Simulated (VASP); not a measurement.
Level of theory: PBEsol GGA, VASP's PBE PAW potentials (set 64) (plane waves; VASP 6.6.1).

VASP ran on this input.

KPOINTS:
```
Regular mesh
0
gamma
  8 8 5
```

**INCAR**
```
SYSTEM = PbI2
PREC = Accurate
ENCUT = 270
EDIFF = 1E-6
NELM = 100
ALGO = Normal
LREAL = .FALSE.
LASPH = .TRUE.
ISMEAR = -1
SIGMA = 0.05
GGA = PS
LMAXMIX = 4
LWAVE = .FALSE.
LCHARG = .FALSE.
ISIF = 2
```

**POSCAR**
```
PbI2
1
    4.7266230000     0.0000000000     0.0000000000
   -2.3633120000     4.0933760000     0.0000000000
    0.0000000000     0.0000000000     7.4362790000
Pb I
1 2
Direct
  0.0000000000   0.0000000000   0.0000000000
  0.6666670000   0.3333330000   0.7409500000
  0.3333330000   0.6666670000   0.2590500000
```

POTCAR, in this order: Pb_d I (PBE.64 set). Program: vasp_std.

The run wrote:

### OSZICAR
```
       N       E                     dE             d eps       ncg     rms          rms(c)
DAV:   1     0.175724621995E+03    0.17572E+03   -0.83949E+03  1512   0.795E+02
DAV:   2     0.448601074563E+01   -0.17124E+03   -0.16756E+03  1808   0.271E+02
DAV:   3    -0.912497017230E+01   -0.13611E+02   -0.13556E+02  1674   0.812E+01
DAV:   4    -0.947832072476E+01   -0.35335E+00   -0.35317E+00  2044   0.182E+01
DAV:   5    -0.948148221833E+01   -0.31615E-02   -0.31613E-02  1710   0.132E+00    0.304E+00
DAV:   6    -0.922592532160E+01    0.25556E+00   -0.65415E-01  1738   0.500E+00    0.198E+00
DAV:   7    -0.921157636746E+01    0.14349E-01   -0.19839E-01  1586   0.215E+00    0.964E-01
DAV:   8    -0.921289247655E+01   -0.13161E-02   -0.25828E-02  1494   0.139E+00    0.209E-01
DAV:   9    -0.921260687404E+01    0.28560E-03   -0.53670E-03  1564   0.501E-01    0.922E-02
DAV:  10    -0.921268890671E+01   -0.82033E-04   -0.51712E-04  1524   0.169E-01    0.285E-02
DAV:  11    -0.921270633333E+01   -0.17427E-04   -0.54875E-05  1574   0.427E-02    0.158E-02
DAV:  12    -0.921270643711E+01   -0.10379E-06   -0.99530E-06  1722   0.180E-02
   1 F= -.92127064E+01 E0= -.92127064E+01  d E =-.102606E-09
```

OUTCAR:
```
------------------------ aborting loop because EDIFF is reached ----------------------------------------
  FORCE on cell =-STRESS in cart. coord.  units (eV):
  Direction    XX          YY          ZZ          XY          YZ          ZX
  --------------------------------------------------------------------------------------
  Total       -2.1246165     -2.1246169     -2.0868907      0.0000003      0.0000000     -0.0000000
  in kB      -23.6593520    -23.6593567    -23.2392449      0.0000029      0.0000000     -0.0000000
  external PRESSURE =     -23.5193178 kB  Pullay stress =       0.0000000 kB
  volume of cell :      143.88
      direct lattice vectors                 reciprocal lattice vectors
     4.726623000  0.000000000  0.000000000     0.211567540  0.122148590  0.000000000
    -2.363312000  4.093376000  0.000000000     0.000000000  0.244297128  0.000000000
     0.000000000  0.000000000  7.436279000     0.000000000  0.000000000  0.134475858
  FREE ENERGIE OF THE ION-ELECTRON SYSTEM (eV)
  ---------------------------------------------------
  free  energy   TOTEN  =        -9.2127064371 eV

  energy  without entropy=       -9.2127064370  energy(sigma->0) =       -9.21270644
```
(Selected blocks of OUTCAR.)

At this cut-off the stress carries a Pulay error, which pulls relaxed volumes low.

The structure comes from a computed database's PbI2 entry; how it stands against other phases isn't given here. The cell was not relaxed at this level. The run is one of a series of settings (ENCUT = 270 against the base run), some of them coarse on purpose.
